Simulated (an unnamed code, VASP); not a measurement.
# H15C19 (amorphous poly(p-phenylene) at 300 K) in two plane-wave programs, part 2 of 2

One calculation is typed for both programs; each brings its own data sets. How far apart do they land? Of the first pair: The structure shown is the start of the unnamed-code relaxation below; VASP solves that cell, so the two are compared at the walk's first step.

VASP 6.6.1 and the unnamed code.

So far. Step 3 (VASP: single point, PBE with D3(BJ), start cell, pair 1): The run ends at a pressure of 9.74 GPa, with forces up to 0.83 eV/Å.

## Step 4: Differences

Known differences besides the potentials themselves: fixed occupations in the unnamed code, narrow Gaussian smearing in VASP; the cutoff is 420 eV in the unnamed code and 520 eV in VASP (PREC = Accurate, projectors in real space). Total energies have different zeros and are not compared.

Forces on 10 of the 136 atoms, those with the largest forces and the largest differences (eV/Å; atoms numbered as in POSCAR):

| atom | unnamed code x, y, z | VASP x, y, z |
| --- | --- | --- |
| C24 | -0.466, -0.184, -0.330 | -0.502, -0.188, -0.356 |
| C65 | 0.251, 0.496, -0.244 | 0.272, 0.536, -0.266 |
| C71 | 0.102, 0.349, -0.482 | 0.105, 0.376, -0.518 |
| H81 | -0.404, 0.012, 0.702 | -0.411, 0.012, 0.715 |
| H84 | 0.456, -0.243, 0.629 | 0.463, -0.247, 0.639 |
| H87 | 0.178, -0.202, -0.769 | 0.181, -0.205, -0.782 |
| H95 | 0.140, -0.487, -0.638 | 0.142, -0.496, -0.649 |
| H103 | 0.692, 0.280, 0.317 | 0.704, 0.285, 0.322 |
| H120 | -0.209, -0.405, -0.676 | -0.213, -0.411, -0.688 |
| H122 | -0.810, 0.029, -0.076 | -0.823, 0.029, -0.078 |

The forces differ by 14 meV/Å r.m.s., which is 3.6 % of the r.m.s. force of 0.399 eV/Å (both taken over all components).

## Step 5: unnamed code: relaxation, PBE with D3(BJ)

This run makes the geometry at which the two programs are then compared.

The structure compared here is the end of the unnamed-code relaxation.

This is the run of step 2 again, met here at its other cell.

## Step 6: VASP: single point, PBE with D3(BJ), relaxed atoms in a fixed cell, pair 2

The same cell, functional and mesh now go to VASP, with its own data sets.

INCAR reads:

```
SYSTEM = H15C19
PREC = Accurate
ENCUT = 600
EDIFF = 1E-06
NELM = 120
ISMEAR = 0
SIGMA = 0.01
LREAL = Auto
ALGO = Normal
GGA = PE
IVDW = 12
NBANDS = 277
LORBIT = 11
LWAVE = .FALSE.
LCHARG = .FALSE.
ISIF = 2
LASPH = .TRUE.
GGA_COMPAT = .FALSE.
EFERMI = MIDGAP
```

POSCAR reads:

```
H15C19
1.0
   11.3345500000     -0.1190000000     -0.1065500000
   -0.1190000000     10.2207200000     -0.0806700000
   -0.1065500000     -0.0806700000     10.9567700000
C H
76 60
Direct
    0.4293200000      0.7665500000      0.8154800000
    0.3501400000      0.8787100000      0.8408900000
    0.2924500000      0.8896800000      0.9524400000
    0.2202800000      0.9945400000      0.9775600000
    0.2029100000      0.0933800000      0.8914800000
    0.2595100000      0.0811400000      0.7792000000
    0.3309300000      0.9756800000      0.7543900000
    0.1189600000      0.1981200000      0.9141300000
    0.0913500000      0.2374600000      0.0335200000
    0.9970700000      0.3181300000      0.0549800000
    0.9244600000      0.3613100000      0.9586100000
    0.9612100000      0.3351500000      0.8392500000
    0.0564400000      0.2554800000      0.8174900000
    0.8079400000      0.4159400000      0.9825600000
    0.7395000000      0.4786400000      0.8936300000
    0.6235600000      0.5124800000      0.9163400000
    0.5730700000      0.4897700000      0.0305200000
    0.6429500000      0.4325100000      0.1209300000
    0.7562800000      0.3934300000      0.0958500000
    0.4506800000      0.5236500000      0.0582000000
    0.4277300000      0.5975100000      0.1635700000
    0.3140200000      0.6367600000      0.1881100000
    0.2182500000      0.6032700000      0.1095200000
    0.2407400000      0.5221500000      0.0080100000
    0.3547700000      0.4834800000      0.9826900000
    0.1019000000      0.6621500000      0.1272300000
    0.0213400000      0.6717400000      0.0288900000
    0.9165500000      0.7379300000      0.0409900000
    0.8895400000      0.8030900000      0.1502300000
    0.9681300000      0.7910500000      0.2500700000
[... 100 atom lines left out ...]
    0.9294400000      0.2735900000      0.3386600000
    0.7532500000      0.1946100000      0.6736000000
    0.6314900000      0.3891200000      0.6448800000
    0.8761100000      0.0109800000      0.4821100000
    0.9345400000      0.0767000000      0.6206000000
    0.0072500000      0.1092700000      0.4810300000
```

KPOINTS reads:

```
Automatic mesh
0
Gamma
1 1 1
0 0 0
```

PAW data sets: C and H (PBE family, release 64).

Run with:

```
> export OMP_NUM_THREADS=3
> mpirun -np 1 vasp_gam
```

Numbers of over 12 decimals in the logs are rounded to 6 here.

Output:

```text
[... set-up lines as in an earlier step ...]
 entering main loop
       N       E                     dE             d eps       ncg     rms          rms(c)
DAV:   1     0.261690899606E+04    0.26169E+04   -0.20581E+05   554   0.138E+03
DAV:   2    -0.666995497482E+03   -0.32839E+04   -0.30824E+04   695   0.300E+02
DAV:   3    -0.977413011174E+03   -0.31042E+03   -0.30642E+03   700   0.920E+01
DAV:   4    -0.985546958744E+03   -0.81339E+01   -0.81056E+01   684   0.166E+01
[...]
DAV:  15    -0.905366316099E+03    0.31541E-05   -0.40886E-05   668   0.152E-02    0.871E-03
DAV:  16    -0.905366314943E+03    0.11554E-05   -0.10582E-05   652   0.951E-03    0.461E-03
DAV:  17    -0.905366315320E+03   -0.37698E-06   -0.34266E-06   636   0.668E-03
   1 F= -.91649572E+03 E0= -.91649572E+03  d E =0.000000E+00
```

From OUTCAR (step 6):

```text
  FREE ENERGIE OF THE ION-ELECTRON SYSTEM (eV)
  ---------------------------------------------------
  free  energy   TOTEN  =      -916.4957163662 eV

  energy  without entropy=     -916.4957163662  energy(sigma->0) =     -916.49571637
```

The run ends at a pressure of 0.52 GPa, with forces up to 0.057 eV/Å.

## Step 7: Comparison

What differs besides the data sets and the points named for the pairs above, as far as they apply: the cutoff is 420 eV in the unnamed code and 600 eV in VASP (PREC = Accurate, projectors in real space). Total energies have different zeros and are not compared.

Compared:

| quantity | unnamed code | VASP | difference |
| --- | --- | --- | --- |
| pressure (GPa) | 0.56 | 0.52 | +0.03 |
| gap on the k mesh (eV) | 2.615 | 2.614 | +0.001 |

The largest component of a force difference here is 36 meV/Å. A gap on the mesh is an upper bound, since the band edges may lie between its points.

## Step 8: What came out

| Property | Result |
| --- | --- |
| r.m.s. force difference (single point, PBE with D3(BJ), start cell, pair 1) | 3.6 % of the r.m.s. force |
| r.m.s. force difference (single point, PBE with D3(BJ), relaxed atoms in a fixed cell, pair 2) | 14 meV/Å |

The r.m.s. force difference is 3.6 % of the r.m.s. force (single point, PBE with D3(BJ), start cell, pair 1), beyond the 3 % picked in this series as the mark of a large difference. What causes the difference of the single point, PBE with D3(BJ), start cell, pair 1 pair stays open here. What causes the difference of the single point, PBE with D3(BJ), relaxed atoms in a fixed cell, pair 2 pair stays open here. How closely two codes agree says nothing of how well the functional describes the real material.

[Lines on the potential files, build, host, timing and source positions are cut from VASP's logs without a mark.]

[Logs are printed without paths, hosts, clocks, repeated set-up lines and the standing remarks that a program may print on its own settings, such as how far it seeks lower states.]

[Hosts, paths, dates, database ids (printed as entryN), source tags and the programs' standing remarks are cut or masked in the printed files.]

[VASP runs that did not converge can be left out without a line of their own.]
